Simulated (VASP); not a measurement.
```xyz
2
Lattice="3.0090 0.0000 0.0000 0.0000 3.0090 0.0000 0.0000 0.0000 3.0090" Properties=species:S:1:pos:R:3 pbc="T T T"
Zn     1.6245     1.5545     1.5045
Cu     0.0000     0.0000     0.0000
```

These are PBE GGA, VASP's PBE PAW potentials (set 64) (plane waves; VASP) values and carry that method's errors. Run with 400 eV cut-off, 9×9×9 Γ-centred mesh, first-order Methfessel-Paxton smearing of 0.10 eV, potentials Zn Cu.

Energy and stress use the plane-wave basis of the starting cell.

### Question
The ions, cell shape and volume are relaxed. Give the cell that the relaxation ends in.

### Answer

```xyz
2
Lattice="2.9622 -0.0002 0.0000 -0.0002 2.9634 0.0000 0.0000 0.0000 2.9672" Properties=species:S:1:pos:R:3 pbc="T T T"
Zn     1.5401     1.5061     1.4836
Cu     0.0591     0.0247     0.0000
```
Space group Pm-3m (221), at a tolerance of 0.03 Å.

### Question
How do energy and volume change from the first to the last step?

### Answer
The energy (σ→0) changes by -24.9 meV/atom and the volume by -4.4 %, in 21 ionic steps.

```json
[
 {"step": "1", "E(σ→0) (eV)": "-4.9566", "max force (eV/Å)": "0.487", "pressure (GPa)": "-3.86", "volume (Å³)": "27.24"},
 {"step": "2", "E(σ→0) (eV)": "-4.9910", "max force (eV/Å)": "0.371", "pressure (GPa)": "0.72", "volume (Å³)": "25.97"},
 {"step": "3", "E(σ→0) (eV)": "-4.9924", "max force (eV/Å)": "0.334", "pressure (GPa)": "1.99", "volume (Å³)": "25.68"},
 {"step": "4", "E(σ→0) (eV)": "-5.0048", "max force (eV/Å)": "0.094", "pressure (GPa)": "0.80", "volume (Å³)": "25.88"},
 {"step": "5", "E(σ→0) (eV)": "-5.0061", "max force (eV/Å)": "0.011", "pressure (GPa)": "0.36", "volume (Å³)": "25.97"},
 {"step": "6", "E(σ→0) (eV)": "-5.0063", "max force (eV/Å)": "0.004", "pressure (GPa)": "-0.17", "volume (Å³)": "26.09"},
 {"step": "7", "E(σ→0) (eV)": "-5.0063", "max force (eV/Å)": "0.001", "pressure (GPa)": "-0.08", "volume (Å³)": "26.06"},
 {"step": "8", "E(σ→0) (eV)": "-5.0063", "max force (eV/Å)": "0.002", "pressure (GPa)": "0.01", "volume (Å³)": "26.05"},
 {"step": "9", "E(σ→0) (eV)": "-5.0063", "max force (eV/Å)": "0.002", "pressure (GPa)": "0.01", "volume (Å³)": "26.05"},
 {"step": "10", "E(σ→0) (eV)": "-5.0063", "max force (eV/Å)": "0.002", "pressure (GPa)": "0.03", "volume (Å³)": "26.04"},
 {"step": "11", "E(σ→0) (eV)": "-5.0063", "max force (eV/Å)": "0.002", "pressure (GPa)": "0.02", "volume (Å³)": "26.04"},
 {"step": "12", "E(σ→0) (eV)": "-5.0063", "max force (eV/Å)": "0.002", "pressure (GPa)": "0.04", "volume (Å³)": "26.05"},
 {"step": "13", "E(σ→0) (eV)": "-5.0063", "max force (eV/Å)": "0.001", "pressure (GPa)": "-0.03", "volume (Å³)": "26.06"},
 {"step": "14", "E(σ→0) (eV)": "-5.0063", "max force (eV/Å)": "0.001", "pressure (GPa)": "-0.01", "volume (Å³)": "26.05"},
 {"step": "15", "E(σ→0) (eV)": "-5.0063", "max force (eV/Å)": "0.001", "pressure (GPa)": "-0.03", "volume (Å³)": "26.06"},
 {"step": "16", "E(σ→0) (eV)": "-5.0063", "max force (eV/Å)": "0.000", "pressure (GPa)": "-0.03", "volume (Å³)": "26.05"},
 {"step": "17", "E(σ→0) (eV)": "-5.0063", "max force (eV/Å)": "0.001", "pressure (GPa)": "-0.02", "volume (Å³)": "26.05"},
 {"step": "18", "E(σ→0) (eV)": "-5.0063", "max force (eV/Å)": "0.001", "pressure (GPa)": "0.03", "volume (Å³)": "26.04"},
 {"step": "19", "E(σ→0) (eV)": "-5.0063", "max force (eV/Å)": "0.001", "pressure (GPa)": "0.02", "volume (Å³)": "26.04"},
 {"step": "20", "E(σ→0) (eV)": "-5.0063", "max force (eV/Å)": "0.000", "pressure (GPa)": "-0.01", "volume (Å³)": "26.05"},
 {"step": "21", "E(σ→0) (eV)": "-5.0063", "max force (eV/Å)": "0.000", "pressure (GPa)": "0.01", "volume (Å³)": "26.05"}
]
```

The compound is CuZn in the CsCl type structure. In the starting cell atoms are displaced from their ideal sites. This run relaxes it. Symmetry was kept, so distortions that lower it aren't found. The electron count is odd and the run is not spin-polarised, which forces a metal.
